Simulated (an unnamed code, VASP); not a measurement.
# Cross-check of SiC between VASP and the unnamed code, part 2 of 2

Wanted: the spread between two codes on one cell, functional and k mesh. The cell is generated by rule, not measured, and may not be a known phase. Of the first pair: The cell is taken from a series of runs on this material, whose earlier steps may have relaxed, scaled, displaced or heated it; both programs get it as it stands.

VASP 6.6.1 and the unnamed code.

So far: The structure; the unnamed code: zone-centre phonons, PBEsol; VASP: zone-centre phonons, PBEsol; Side by side.

## Step 5: VASP: relaxation of cell and atoms, PBEsol

Level of this step: PBEsol; plane waves and PAW (Si, C); invented cell (VASP).

The relaxed volume is the usual yardstick between codes: in a stiff, nearly cubic crystal its relative difference is about their pressure difference at one cell divided by the bulk modulus. This pair takes another cell of the material, with 8 atoms against 2 for the pair before.

File INCAR:

```
SYSTEM = SiC
PREC = Accurate
ENCUT = 600
EDIFF = 1E-07
NELM = 120
ISMEAR = 1
SIGMA = 0.2
LREAL = .FALSE.
ALGO = Normal
GGA = PS
NBANDS = 24
LORBIT = 11
LWAVE = .FALSE.
LCHARG = .FALSE.
ISIF = 3
IBRION = 2
NSW = 80
EDIFFG = -0.005
LASPH = .TRUE.
GGA_COMPAT = .FALSE.
NELMIN = 4
KPAR = 2
```

File POSCAR:

```
SiC
1.0
   -2.5190437860      0.0000000000      0.0000000000
    0.0000000000      0.0000000350     -5.5765344412
    0.0000000000     -5.5797652845     -2.7882666519
Si C
4 4
Direct
    0.0000000000      0.7500000953      0.4999999047
    0.0000000000      0.2500000000      0.4999999047
    0.0000000000      0.4999999047      0.0000000000
    0.0000000000      0.0000000000      0.0000000000
    0.0005392862      0.6249908111      0.2500181395
    0.9994607138      0.1249909064      0.2500181395
    0.9994607138      0.3750090936      0.7499816698
    0.0005392862      0.8750091889      0.7499816698
```

File KPOINTS:

```
Automatic mesh
0
Gamma
14 8 8
0 0 0
```

Potentials, in the order of the species: Si and C (PBE family, release 64).

The run is started by

```
$ mpirun -np 2 vasp_std
```

Numbers of over 12 decimals in the logs are rounded to 6 here.

Output:

```text
[banner, memory and clock lines left out]
running    2 mpi-ranks, on    1 nodes
[...]
[... a notice as in an earlier step ...]

 LDA part: xc-table for (Slater+PW92), standard interpolation
 POSCAR, INCAR and KPOINTS ok, starting setup
[...]
entering main loop
       N       E                     dE             d eps       ncg     rms          rms(c)
DAV:   1     0.815834808467E+02    0.81583E+02   -0.15908E+04  8064   0.134E+03
DAV:   2    -0.499824800387E+02   -0.13157E+03   -0.12219E+03 10536   0.209E+02
DAV:   3    -0.568118864026E+02   -0.68294E+01   -0.66899E+01 10400   0.445E+01
DAV:   4    -0.569063407184E+02   -0.94454E-01   -0.94368E-01 10064   0.577E+00
[...]
DAV:  12    -0.536693314852E+02   -0.57761E-06   -0.50074E-06 10184   0.110E-02    0.401E-03
DAV:  13    -0.536693312899E+02    0.19526E-06   -0.27627E-07  9456   0.259E-03    0.184E-03
DAV:  14    -0.536693312476E+02    0.42304E-07   -0.79557E-08  6784   0.146E-03
   1 F= -.53669331E+02 E0= -.53668123E+02  d E =-.536693E+02
[...]
N       E                     dE             d eps       ncg     rms          rms(c)
DAV:   1    -0.536693389690E+02   -0.76790E-05   -0.77820E-04  9464   0.177E-01    0.274E-02
DAV:   2    -0.536693336876E+02    0.52814E-05   -0.14820E-05 10088   0.228E-02    0.147E-02
DAV:   3    -0.536693315802E+02    0.21074E-05   -0.39340E-06 10048   0.101E-02    0.184E-03
DAV:   4    -0.536693316266E+02   -0.46411E-07   -0.12627E-07  6968   0.199E-03
   2 F= -.53669332E+02 E0= -.53668137E+02  d E =-.378917E-06
 trial-energy change:   -0.000000  1 .order    0.000001   -0.000040    0.000041
 step:   0.5106(harm=  0.4928)  dis= 0.00005  next Energy=   -53.669342 (dE=-0.103E-04)
[...]
N       E                     dE             d eps       ncg     rms          rms(c)
DAV:   1    -0.536693444470E+02   -0.12867E-04   -0.18595E-04  9400   0.865E-02    0.138E-02
DAV:   2    -0.536693427967E+02    0.16502E-05   -0.35269E-06 10064   0.111E-02    0.759E-03
DAV:   3    -0.536693418140E+02    0.98273E-06   -0.92908E-07 10024   0.492E-03    0.841E-04
DAV:   4    -0.536693417272E+02    0.86803E-07   -0.29417E-08  5728   0.964E-04
   3 F= -.53669342E+02 E0= -.53668140E+02  d E =-.104795E-04
[...]
reached required accuracy - stopping structural energy minimisation
```

From OUTCAR (step 5):

```text
  Total       -0.0015860      0.0066693      0.0029607      0.0000000     -0.0000000      0.0000000
  in kB       -0.0324309      0.1363790      0.0605421      0.0000000     -0.0000000      0.0000000
  external PRESSURE =       0.0548301 kB  Pullay stress =       0.0000000 kB

 POSITION                                       TOTAL-FORCE (eV/Angst)
 -----------------------------------------------------------------------------------
      0.00000     -2.78956     -5.57538        -0.000000      0.000000     -0.000000
      0.00000     -2.78956     -2.78769        -0.000000      0.000000     -0.000000
      0.00000      0.00000     -2.78769        -0.000000      0.000000     -0.000000
      0.00000      0.00000      0.00000        -0.000000      0.000000     -0.000000
     -0.00133     -1.39483     -4.18154         0.001269      0.001041     -0.000000
     -2.51754     -1.39483     -1.39385        -0.001269      0.001041     -0.000000
     -2.51754     -4.18429     -4.18154        -0.001269     -0.001041      0.000000
     -0.00133     -4.18429     -6.96923         0.001269     -0.001041      0.000000
 -----------------------------------------------------------------------------------
    total drift:                               -0.000005     -0.000523     -0.000262

  FREE ENERGIE OF THE ION-ELECTRON SYSTEM (eV)
  ---------------------------------------------------
  free  energy   TOTEN  =       -53.6693417272 eV

  energy  without entropy=      -53.6657373082  energy(sigma->0) =      -53.66814025

 reached required accuracy - stopping structural energy minimisation

[... 3 further parts left out ...]
[key lines of the parts left out:]
E-fermi :   9.3909
```

## Step 6: unnamed code: relaxation of cell and atoms, PBEsol

Its own start cell and the same functional, mesh and smearing now go to the unnamed code, which takes its cutoff from its data sets.

The two relaxations start from unlike cells of this crystal, so only their ends are compared.

File input.yaml:

```yaml
crystal:
  lattice:
    - [-2.6224102767, 0.0, 0.0]
    - [0.0, 0.0, -5.2448205534]
    - [0.0, -5.2448205534, -2.6224102767]
  atoms:
    - { symbol: Si, position: [0.0, 0.75, 0.5] }
    - { symbol: Si, position: [0.0, 0.25, 0.5] }
    - { symbol: Si, position: [0.0, 0.5, 0.0] }
    - { symbol: Si, position: [0.0, 0.0, 0.0] }
    - { symbol: C, position: [0.728797151, 0.625, 0.25] }
    - { symbol: C, position: [0.271202849, 0.125, 0.25] }
    - { symbol: C, position: [0.271202849, 0.375, 0.75] }
    - { symbol: C, position: [0.728797151, 0.875, 0.75] }
kpoints:
  mp_grid: { grid: [14, 8, 8] }
hamiltonian:
  xc: pbesol
  pseudopotentials: { kind: nc }
scf:
  occupations: { method: methfessel_paxton, width: 0.2 }
output:
  forces: true
  stress: true
  eigenvalues: true
relax:
  adjacent_minimum: "off"
  f_tol: 0.002
  max_steps: 120
  cell: { stress_tol: 0.03 }
```

The run is started by

```
$ dft run input.yaml --threads 4 --pin off --max-ram 10240MiB --backend cpu --events-out ev --progress --plain --runs-dir out
```

Output:

```text
[...]
Crystal: 8 atoms, lattice volume = 72.138 Å³
Basis set: ecut = 1115.666836 eV, 6113 PW (Γ), exchange–correlation on 60×120×128 points (8 copies of the dense FFT grid, shifted against one another)
Bands: 24, of which v1, the nominal top of the filled ones, is band 16 counted from 1 (15 counted from 0)
Symmetry: 8 space group operations
[...]
k-points: 168 of 896
[...]
- { symbol: Si, position: [2.645998593568289e-18, 0.25, 0.5] }
    - { symbol: Si, position: [2.645998593568289e-18, 0.5, 0] }
    - { symbol: Si, position: [2.645998593568289e-18, 0, 0] }
    - { symbol: C, position: [0.999998, 0.625000, 0.249999] }
    - { symbol: C, position: [1.8753866867850353e-6, 0.125000, 0.249999] }
    - { symbol: C, position: [1.8753866867850353e-6, 0.375000, 0.750001] }
    - { symbol: C, position: [0.999998, 0.875000, 0.750001] }
[key lines of the parts left out:]
SCF converged after 4 iterations
Free energy (F): -1106.334033 eV
Fermi energy:    10.857012 eV
P = ⅓ Tr σ = 0.0137 GPa (0.137 kbar)
```

Run time: 4.7 min. Hardware: 4 threads of Arm Neoverse V1, shared host; peak memory 1.2 GiB.

## Step 7: Side by side

What differs besides the data sets and the points named for the pairs above, as far as they apply: the unnamed code adds a Pulay correction to the stress that steers its cell, VASP none. Total energies have different zeros and are not compared.

Both answers:

```tsv
quantity	unnamed code	VASP	difference
volume (Å³)	78.34	78.35	-0.01 %
edge a after relaxation, in the typed setting (Å)	2.519	2.519	-0.01 %
edge b after relaxation, in the typed setting (Å)	5.575	5.575	-0.01 %
edge c after relaxation, in the typed setting (Å)	6.237	6.237	+0.00 %
```

## Step 8: Summary of results

- r.m.s. difference of the optical zone-centre modes, each program's sorted by frequency (zone-centre phonons, PBEsol): 0.84 cm⁻¹
- difference in volume (relaxation of cell and atoms, PBEsol): -0.013 %

The difference in volume is -0.013 % (relaxation of cell and atoms, PBEsol), within the 1.2 % picked in this series as the mark of a large difference, as far as the stopping tolerances let one tell. How closely two codes agree says nothing of how well the functional describes the real material.

[Lines on the potential files, build, host, timing and source positions are cut from VASP's logs without a mark.]

[Logs are printed without paths, hosts, clocks, repeated set-up lines and the standing remarks that a program may print on its own settings, such as how far it seeks lower states.]

[Hosts, paths, dates, database ids (printed as entryN), source tags and the programs' standing remarks are cut or masked in the printed files.]

[VASP runs that did not converge can be left out without a line of their own.]
